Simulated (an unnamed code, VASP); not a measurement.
# W (W(100), 5 layers): VASP beside the unnamed code

One calculation is typed for both programs; each brings its own data sets. How far apart do they land? Of the first pair: The structure shown is the start of the unnamed-code relaxation below; VASP solves that cell, so the two are compared at the walk's first step.

Method: plane waves, with VASP 6.6.1 beside it; PBE, in the unnamed code.

### Step 1. The structure

The cell holds 5 atoms: 5 W. Its edges and angles: a = 3.160 Å, b = 3.160 Å, c = 22.320 Å, α = 90.0°, β = 90.0°, γ = 90.0°. Vacuum lies along c.

Coordinates:

```cif
data_structure
_symmetry_space_group_name_H-M 'P 1'
_symmetry_Int_Tables_number 1
_cell_length_a 3.1600
_cell_length_b 3.1600
_cell_length_c 22.3200
_cell_angle_alpha 90.000
_cell_angle_beta 90.000
_cell_angle_gamma 90.000
_cell_volume 222.88
loop_
_atom_site_label
_atom_site_type_symbol
_atom_site_fract_x
_atom_site_fract_y
_atom_site_fract_z
_atom_site_occupancy
W1 W 0.00000 0.00000 0.35842 1
W2 W 0.50000 0.50000 0.42921 1
W3 W 0.00000 0.00000 0.50000 1
W4 W 0.50000 0.50000 0.57079 1
W5 W 0.00000 0.00000 0.64158 1
```

### Step 2. The unnamed code: relaxation, PBE

The unnamed code runs on its default PAW (the set named soft_2) files.

The two programs are compared at the cell with which this relaxation starts, whose forces are those of its first step.

Contents of input.yaml:

```yaml
crystal:
  lattice:
    - [3.16, 0.0, 0.0]
    - [0.0, 3.16, 0.0]
    - [0.0, 0.0, 22.32]
  atoms:
    - { symbol: W, position: [0.0, 0.0, 0.3584229391] }
    - { symbol: W, position: [0.5, 0.5, 0.4292114695] }
    - { symbol: W, position: [0.0, 0.0, 0.5] }
    - { symbol: W, position: [0.5, 0.5, 0.5707885305] }
    - { symbol: W, position: [0.0, 0.0, 0.6415770609] }
kpoints:
  mp_grid: { grid: [8, 8, 1] }
hamiltonian:
  xc: pbe
scf:
  occupations: { method: fermi_dirac, width: 0.1 }
  convergence: { dr2_threshold: 1.0e-08 }
efield:
  axis: 3
  dipole_correction: true
  ramp_position: 0.97
  ramp_width: 0.04
relax:
  f_tol: 0.01
  constraints: [{ sites: [0, 1, 2] }]
output:
  write_potential: true
  write_density: true
  volumetric_format: npy
```

Run with:

```console
dft run input.yaml --threads 4 --pin off --max-ram 8192MiB --backend cpu --events-out ev --progress --plain --runs-dir out
```

Numbers of over 12 decimals in the logs are rounded to 6 here.

Output:

```text
Engine: dft, x86_64-unknown-linux-gnu
Pseudopotentials: kind: paw
Pseudopotential: W, paw, valence charge 14, recommended cutoff 420 eV (normal), W.paw
Functional definition: PBE
  parameter kappa = 0.804
  parameter beta = 0.066725
  exchange = pbe_x(kappa = kappa, mu = beta*pi^2/3)
  correlation = pbe_c(beta = beta)
Crystal: 5 atoms, lattice volume = 222.879 Å³
Basis set: ecut = 420 eV, 4363 PW (Γ), exchange–correlation on 48×48×300 points (8 copies of the dense FFT grid, shifted against one another)
Bands: 42, of which v1, the nominal top of the filled ones, is band 35 counted from 1 (34 counted from 0)
Symmetry: 8 space group operations
k-points: 15 of 64
Non-local potential: W, projectors of the file, l = 0: 3, l = 1: 2, l = 2: 2, l = 3: 1
PAW form: soft (Blöchl's): semilocal exchange-correlation on the pseudo side does not see the compensation charge
PAW one-centre angular grid: W, 590 points (default); XC on 64 Gauss nodes
Initial density: superposition of atomic densities (neutral atoms: chi_scale 0, normalization atom), corrected by the library's trained network
Initial wavefunctions: pseudopotential atomic-orbital guess
Functional: x = pbe(κ = 0.804, μ = 0.219515), c = pbe(β = 0.066725)
SCF iter   1: F=—  HF=-51918.967712 eV  |F-HF|=—  |Δ(HF+E_count)|=         —  Δρ=5.97e-3  dr2=2.28e-1  ethr=1.77e-3  p=-0.000 e·Å  D=-3.01e-4 V/Å  ΔV_dip=0.01 eV  dr2_dipole=9.69e-5  V_vac-E_F(+/−)=4.37/4.36 eV  ⟨swp⟩=8.8  Hψ=3023  notcnv=0
efield: sawtooth ramp at fractional position 0.9700 (set: `efield.ramp_position`, or a place that a band, a saddle search or an elastic batch's reference lends), width 0.0400; the density the first Hamiltonian is built on has a dipole p = -0.000 e·Å; the dipole correction subtracts the counter field D = -3.01e-4 V/Å, which shifts the + side's vacuum level by +0.01 eV against the − side's; the planar-averaged density in the ramp window peaks in size at 3.7e-5 e/Å³
preconditioner: auto → LDOS  [metal: Δε(μ)=0.043 eV  Ē_g=4.220 eV  σ=0.100 eV  W_gap=0.11  n_scr=42 (ndim 8)  ℏωp=13.6 eV  f_vac=0.545  D(μ)=5.77/eV (n_scr^D=42)  β→1.0]
SCF iter   2: F=—  HF=-51918.953585 eV  |F-HF|=—  |Δ(HF+E_count)|=   1.41e-2  Δρ=4.39e-3  dr2=9.96e-2  ethr=3.26e-4  p=-0.000 e·Å  D=-2.19e-5 V/Å  ΔV_dip=0.00 eV  dr2_dipole=1.46e-7  V_vac-E_F(+/−)=4.27/4.27 eV  ⟨swp⟩=2.3  Hψ=1086  notcnv=0
SCF iter   3: F=—  HF=-51918.943159 eV  |F-HF|=—  |Δ(HF+E_count)|=   1.04e-2  Δρ=1.14e-3  dr2=6.73e-3  ethr=1.42e-4  p=-0.000 e·Å  D=-2.98e-5 V/Å  ΔV_dip=0.00 eV  dr2_dipole=6.58e-8  V_vac-E_F(+/−)=4.27/4.27 eV  ⟨swp⟩=2.0  Hψ=951  notcnv=0
SCF iter   4: F=—  HF=-51918.942995 eV  |F-HF|=—  |Δ(HF+E_count)|=   1.64e-4  Δρ=2.95e-4  dr2=2.90e-4  ethr=9.61e-6  p=-0.000 e·Å  D=-6.69e-6 V/Å  ΔV_dip=0.00 eV  dr2_dipole=1.84e-8  V_vac-E_F(+/−)=4.25/4.25 eV  ⟨swp⟩=2.5  Hψ=858  notcnv=0
SCF iter   5: F=—  HF=-51918.943068 eV  |F-HF|=—  |Δ(HF+E_count)|=   7.30e-5  Δρ=1.16e-4  dr2=3.08e-5  ethr=4.14e-7  p=-0.000 e·Å  D=-1.46e-6 V/Å  ΔV_dip=0.00 eV  dr2_dipole=9.73e-9  V_vac-E_F(+/−)=4.24/4.24 eV  ⟨swp⟩=3.1  Hψ=1110  notcnv=0
SCF iter   6: F=—  HF=-51918.943087 eV  |F-HF|=—  |Δ(HF+E_count)|=   1.92e-5  Δρ=3.43e-5  dr2=2.79e-6  ethr=4.40e-8  p=-0.000 e·Å  D=-7.67e-7 V/Å  ΔV_dip=0.00 eV  dr2_dipole=4.09e-11  V_vac-E_F(+/−)=4.24/4.24 eV  ⟨swp⟩=2.9  Hψ=1190  notcnv=0
SCF iter   7: F=—  HF=-51918.943164 eV  |F-HF|=—  |Δ(HF+E_count)|=   7.65e-5  Δρ=9.06e-6  dr2=1.28e-7  ethr=3.99e-9  p=0.000 e·Å  D=5.29e-8 V/Å  ΔV_dip=-0.00 eV  dr2_dipole=1.21e-10  V_vac-E_F(+/−)=4.24/4.24 eV  ⟨swp⟩=2.7  Hψ=1114  notcnv=0
SCF iter   8: F=—  HF=-51918.943164 eV  |F-HF|=—  |Δ(HF+E_count)|=   5.67e-7  Δρ=2.27e-6  dr2=2.04e-8  ethr=1.83e-10  p=0.000 e·Å  D=8.20e-7 V/Å  ΔV_dip=-0.00 eV  dr2_dipole=7.31e-12  V_vac-E_F(+/−)=4.24/4.24 eV  ⟨swp⟩=3.3  Hψ=1320  notcnv=0
SCF iter   9: F=-51918.943164 eV  HF=-51918.943164 eV  |F-HF|=1.64e-9  |Δ(HF+E_count)|=   2.37e-8  Δρ=6.82e-7  dr2=2.53e-9  ethr=1.43e-11  p=0.000 e·Å  D=1.11e-6 V/Å  ΔV_dip=-0.00 eV  dr2_dipole=3.88e-14  V_vac-E_F(+/−)=4.24/4.24 eV  ⟨swp⟩=11.2  Hψ=4729  notcnv=0
SCF 1 converged in 9 iterations: F = -51918.943164 eV  dr2 = 2.53e-9
  greatest PAW one-centre occupation: 1.000 electrons in one spin orbital (limit 2), on the W atom at site 0 (counted from 0), in its partial waves of l = 0
relax step   1: F+E_penalty+E_count = -51918.94316410 eV  Δ(F+E_penalty+E_count) = +0.000e0 eV  max|allowed force component| = 1.640e0 eV/Å  Δτ_max = 0.0000 Å  (9 SCF iters, accepted)
[...]
relax step   4: F+E_penalty+E_count = -51919.06214548 eV  Δ(F+E_penalty+E_count) = -6.875e-4 eV  max|allowed force component| = 1.302e-2 eV/Å  Δτ_max = 0.0104 Å  (7 SCF iters, accepted)
[...]
relax step   5: F+E_penalty+E_count = -51919.06215811 eV  Δ(F+E_penalty+E_count) = -1.264e-5 eV  max|allowed force component| = 8.478e-3 eV/Å  Δτ_max = 0.0027 Å  (7 SCF iters, accepted)
NSCF: frozen V_eff on 15 k-points
the band table was solved once a step of the walk had ended and its energy, with any forces and stress, was formed, with the checks that follow a solve (3055 applications of the Hamiltonian). They found nothing against the state; the energy, forces and stress were not computed again (output.eigenvalues in the input reference)
WARN: The output density's exchange-correlation potential varies sharply where the density is thin. Do not read a vacuum level from v_tot or v_xc, or from such a field of the output density. On a cell that repeats whose density bears no net charge and no dipole along the vacuum's axis use v_es (v_loc + v_h of the components); under efield.dipole_correction with no amplitude use v_es + v_field, which holds any externa [...]
SCF converged after 7 iterations
Free energy (F): -51919.062158 eV
Harris-Foulkes:  -51919.062158 eV  (|F-HF|=9.97e-10)
Internal energy: -51918.887272 eV  (E = F + TS)
E sigma→0 (E₀):  -51918.974715 eV
Entropy (-TS):   -0.174886 eV (-34.977 meV/atom)
Fermi energy:    5.419638 eV
Dipole field:    D = 0.005404 V/Å  (p = 0.006656 e·Å, saw-weighted, corrected)
Work function:   Φ+ = 4.1295 eV   Φ− = 4.2501 eV
Levels:          The Fermi level and band energies are counted from a zero that moves with the ramp; work functions are not
--- Per-component energies (eV) ---
  E_band       = -1590.512897
  E_kinetic    = 2239.413809
  E_local      = -72909.549644  (includes V_loc(G=0)·N_el)
  E_nonlocal   = 8.083909
  E_hartree    = 35440.654470
  E_xc         = -1327.478655
  E_vxc        = -1184.435864  (∫ρ·V_xc dr)
  E_paw        = -42812.979748  (= ΣΔE_a)
  E_vpaw       = -625.251992  (= ΣTr[D̂ρ^β])
  E_aug_tail   = -0.000289  (compensation charges beyond the density's cutoff)
  E_efield     = 0.000018  (sawtooth field / dipole correction)
  E_vefield    = -0.082621  (∫n·V_field dr)
  E_ewald      = 27442.968858
  E_smearing   = -0.174886  (= −TS)
  E_closure    = 0.000000  (closes the sum)
  Σ components = -51919.062158   (vs F -51919.062158, Δ=0.00e0)
--- Forces (eV/Å), atoms counted from 1 ---
  atom   1  W      0.00000000     0.00000000     1.18371987
  atom   2  W      0.00000000     0.00000000    -1.15014151
  atom   3  W     -0.00000000     0.00000000    -0.04316204
  atom   4  W     -0.00000000     0.00000000     0.00847829
  atom   5  W      0.00000000     0.00000000     0.00109753
  max |Σ_I F_I| component: 7.85e-6 eV/Å
--- Band table (eV; the first three rows and the last of 15) ---
  k-point 0: bands = [... 31 lower, 4.7571, 4.7571, 5.0555, 5.1875, 5.3474, 5.5081, 5.5173, 5.5173, ... 3 higher]
  k-point 1: bands = [... 31 lower, 4.6935, 4.8231, 4.8262, 4.9684, 5.3719, 5.6404, 6.2820, 6.3411, ... 3 higher]
  k-point 2: bands = [... 31 lower, 4.2401, 4.3302, 4.6265, 4.6976, 6.0737, 6.1258, 6.1938, 6.5194, ... 3 higher]
  k-point 14: bands = [... 31 lower, 4.4713, 4.4713, 7.1830, 7.1830, 7.2441, 7.3803, 7.7968, 7.7968, ... 3 higher]
--- Relaxed structure (5 steps of the walk, 4 accepted, 0 SCFs on fresh bases) ---
  F+E_penalty+E_count = -51919.06215811 eV   max|allowed force component| = 8.478e-3 eV/Å
  atoms:
    - { symbol: W, position: [0.0, 0.0, 0.3584229391] }
    - { symbol: W, position: [0.500000, 0.500000, 0.429211] }
    - { symbol: W, position: [0.0, 0.0, 0.500000] }
    - { symbol: W, position: [0.500000, 0.500000, 0.573668] }
    - { symbol: W, position: [0, 0.0, 0.637647] }
```

The job ended after 25 s (4 threads of Intel Xeon at 2.70GHz, shared host; peak memory 0.58 GiB).

### Step 3. VASP: single point, PBE, start cell, pair 1

The same cell, functional, mesh and smearing now go to VASP, with its own data sets.

Lines of VASP's logs that name or quote its potential files are left out.

Contents of INCAR:

```
SYSTEM = W
PREC = Accurate
ENCUT = 520
EDIFF = 1E-06
NELM = 120
ISMEAR = -1
SIGMA = 0.1
LREAL = .FALSE.
ALGO = Normal
GGA = PE
NBANDS = 21
LASPH = .TRUE.
LORBIT = 11
LWAVE = .FALSE.
LCHARG = .FALSE.
ISIF = 2
LDIPOL = .TRUE.
IDIPOL = 3
DIPOL = 0.5 0.5 0.5
LVHAR = .TRUE.
GGA_COMPAT = .FALSE.
NELMDL = -8
KPAR = 2
```

Contents of POSCAR:

```
W
1.0
    3.1600000000      0.0000000000      0.0000000000
    0.0000000000      3.1600000000      0.0000000000
    0.0000000000      0.0000000000     22.3200000000
W
5
Direct
    0.0000000000      0.0000000000      0.3584229391
    0.5000000000      0.5000000000      0.4292114695
    0.0000000000      0.0000000000      0.5000000000
    0.5000000000      0.5000000000      0.5707885305
    0.0000000000      0.0000000000      0.6415770609
```

Contents of KPOINTS:

```
Automatic mesh
0
Gamma
8 8 1
0 0 0
```

The projector-augmented-wave data sets are W (PBE family, release 64).

Run with:

```console
mpirun -np 2 vasp_std
```

Output:

```text
[banner, memory and clock lines left out]
running    2 mpi-ranks, on    1 nodes
 distrk:  each k-point on    1 cores,    2 groups
 distr:  one band on    1 cores,    1 groups

 POSCAR found type information on POSCAR W
 POSCAR found :  1 types and       5 ions
 LDA part: xc-table for (Slater+PW92), standard interpolation
 POSCAR, INCAR and KPOINTS ok, starting setup
 FFT: planning ... GRIDC
 FFT: planning ... GRID_SOFT
 FFT: planning ... GRID
 WAVECAR not read
 entering main loop
       N       E                     dE             d eps       ncg     rms          rms(c)
DAV:   1     0.145582747038E+03    0.14558E+03   -0.10994E+04   630   0.111E+03
DAV:   2    -0.447969759100E+02   -0.19038E+03   -0.17956E+03   941   0.240E+02
DAV:   3    -0.636418058900E+02   -0.18845E+02   -0.17823E+02   809   0.711E+01
DAV:   4    -0.648888273251E+02   -0.12470E+01   -0.11721E+01  1076   0.160E+01
DAV:   5    -0.649389329836E+02   -0.50106E-01   -0.49508E-01   984   0.286E+00
DAV:   6    -0.649404350227E+02   -0.15020E-02   -0.14905E-02  1116   0.442E-01
DAV:   7    -0.649405150355E+02   -0.80013E-04   -0.79859E-04   979   0.755E-02
DAV:   8    -0.649405187908E+02   -0.37553E-05   -0.37500E-05  1004   0.139E-02    0.399E+01
DAV:   9    -0.635018342183E+02    0.14387E+01   -0.38602E+01  1021   0.245E+01    0.213E+01
DAV:  10    -0.750305415145E+02   -0.11529E+02   -0.15292E+02  1062   0.579E+01    0.187E+01
DAV:  11    -0.594996544484E+02    0.15531E+02   -0.93902E+01  1071   0.386E+01    0.413E+00
DAV:  12    -0.599714565297E+02   -0.47180E+00   -0.63215E+00   952   0.117E+01    0.336E+00
DAV:  13    -0.598857603243E+02    0.85696E-01   -0.47350E-01  1055   0.330E+00    0.216E+00
DAV:  14    -0.598860496214E+02   -0.28930E-03   -0.26908E-02   912   0.943E-01    0.194E+00
[...]
DAV:  18    -0.598633534877E+02    0.44257E-03   -0.43812E-03  1005   0.300E-01    0.109E-01
DAV:  19    -0.598634211566E+02   -0.67669E-04   -0.56721E-04  1004   0.144E-01    0.117E-01
DAV:  20    -0.598634653960E+02   -0.44239E-04   -0.76446E-04  1045   0.140E-01    0.492E-02
DAV:  21    -0.598634738989E+02   -0.85029E-05   -0.53213E-05   821   0.536E-02    0.418E-02
DAV:  22    -0.598634713954E+02    0.25035E-05   -0.97919E-05  1021   0.462E-02    0.127E-02
DAV:  23    -0.598634816576E+02   -0.10262E-04   -0.19049E-05  1055   0.212E-02    0.833E-03
DAV:  24    -0.598634863036E+02   -0.46460E-05   -0.16132E-06   589   0.647E-03    0.693E-03
DAV:  25    -0.598634871531E+02   -0.84947E-06   -0.32403E-07   531   0.306E-03
   1 F= -.59863487E+02 E0= -.59772020E+02  d E =-.182934E+00
```

(Continued in part 2 of 2.)

[Lines on the potential files, build, host, timing and source positions are cut from VASP's logs without a mark.]

[Logs are printed without paths, hosts, clocks, repeated set-up lines and the standing remarks that a program may print on its own settings, such as how far it seeks lower states.]

[Hosts, paths, dates, database ids (printed as entryN), source tags and the programs' standing remarks are cut or masked in the printed files.]

[VASP runs that did not converge can be left out without a line of their own.]
